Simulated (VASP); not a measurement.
Given:

```
HgTe
1.0
    0.00000     3.32690     3.32690
    3.32690     0.00000     3.32690
    3.32690     3.32690     0.00000
Hg Te
1 1
Direct
  0.00000   0.00000   0.00000
  0.25000   0.25000   0.25000
```

Level of theory: PBE GGA, VASP's PBE PAW potentials (set 64) (plane waves; VASP 6.6.1). Settings: 500 eV cut-off, 10×10×10 Γ-centred mesh, first-order Methfessel-Paxton smearing of 0.10 eV, potentials Hg Te.

Energy and stress use the plane-wave basis of the starting cell.

Task: The ions, cell shape and volume at an external pressure of 5.0 GPa are relaxed. Give the cell that the relaxation ends in.

Result: 
```
HgTe
1.0
    0.00000     3.20772     3.20772
    3.20772     0.00000     3.20772
    3.20772     3.20772     0.00000
Hg Te
1 1
Cartesian
  0.00000   0.00000   0.00000
  1.60386   1.60386   1.60386
```
Space group F-43m (216), at a tolerance of 0.03 Å.

Task: How do energy and volume change from the first to the last step?

Result: The energy (σ→0) changes by +52.9 meV/atom and the volume by -10.4 %, in 3 ionic steps.

```csv
step,E(σ→0) (eV),max force (eV/Å),pressure (GPa),volume (Å³)
1,-3.6514,0.000,0.00,73.65
2,-3.3750,0.000,9.13,62.07
3,-3.5457,0.000,4.97,66.01
```

The compound is HgTe in the zinc blende structure. This run relaxes it under an external pressure of 5 GPa. Symmetry was kept, so distortions that lower it aren't found. At this pressure real HgTe has already left zinc blende for the cinnabar structure, so the relaxed cell is that of a metastable phase.
